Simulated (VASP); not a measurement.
Consider the following.

```
VN
1.0
    0.00000     2.06004     2.06004
    2.06004     0.00000     2.06004
    2.06004     2.06004     0.00000
V N
1 1
Direct
  0.00000   0.00000   0.00000
  0.50000   0.50000   0.50000
```

Computed with PBE GGA, VASP's PBE PAW potentials (set 64) (plane waves; VASP). Numerical set-up: 600 eV cut-off, 14×14×14 Γ-centred mesh, first-order Methfessel-Paxton smearing of 0.10 eV, potentials V_sv N.

Each row applies one change to this cell, which was relaxed at other settings and keeps the small stress of the first row; at a fixed cut-off the stress holds a Pulay part, so it need not integrate to ΔE exactly. Stress is in GPa, positive when the cell is compressed.

| change | ΔE (meV/atom) | σxx | σyy | σzz | largest shear component, with its sign (GPa) |
|---|---|---|---|---|---|
| none | 0.0 | -0.17 | -0.17 | -0.17 | 0.00 |
| biaxial strain of -0.5 % in the xz plane | 1.2 | 3.80 | 1.64 | 3.80 | 0.00 |
| uniaxial strain of -2.0 % along z | ? | ? | ? | ? | ? |
| biaxial strain of -1.5 % in the xz plane | ? | ? | ? | ? | ? |
| biaxial strain of -4.0 % in the xz plane | 78.0 | 40.01 | 15.41 | 40.01 | 0.00 |
| uniaxial strain of -4.0 % along y | 32.6 | 6.97 | 31.55 | 6.97 | 0.00 |

Q: What belongs in the gaps?

A: 
- uniaxial strain of -2.0 % along z, ΔE (meV/atom): 7.6
- uniaxial strain of -2.0 % along z, σxx: 3.23
- uniaxial strain of -2.0 % along z, σyy: 3.23
- uniaxial strain of -2.0 % along z, σzz: 13.89
- uniaxial strain of -2.0 % along z, largest shear component, with its sign (GPa): 0.00
- biaxial strain of -1.5 % in the xz plane, ΔE (meV/atom): 10.2
- biaxial strain of -1.5 % in the xz plane, σxx: 12.38
- biaxial strain of -1.5 % in the xz plane, σyy: 5.64
- biaxial strain of -1.5 % in the xz plane, σzz: 12.38
- biaxial strain of -1.5 % in the xz plane, largest shear component, with its sign (GPa): 0.00

Failed runs are left out, and for metals the shear rows, which the mesh's noise covers.

The compound is VN in the rock salt structure, which distorts at low temperature. The run is not spin-polarised, so no magnetic state was tried. VASP warned that the highest band is occupied, so more bands are needed.
